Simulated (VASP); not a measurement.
Here is the system:

```
K2S
1.0
    0.00000     3.66743     3.74078
    3.74078     0.00000     3.74078
    3.74078     3.66743     0.00000
K S
2 1
Direct
  0.25000   0.25000   0.25000
  0.75000   0.75000   0.75000
  0.00000   0.00000   0.00000
```

These are PBEsol GGA, VASP's PBE PAW potentials (set 64) (plane waves; VASP 6.6.1) values and carry that method's errors. Numerical set-up: 480 eV cut-off, 6×6×6 Γ-centred mesh, Gaussian smearing of 0.050 eV, potentials K_sv S.

Estimate the energy per atom (σ→0).

```yaml
energy per atom (σ→0): -3.285 eV/atom
```

Total energies compare only between runs with the same potentials, cut-off and functional.

The compound is K2S in the antifluorite structure. This cell was strained or had an atom moved on purpose.
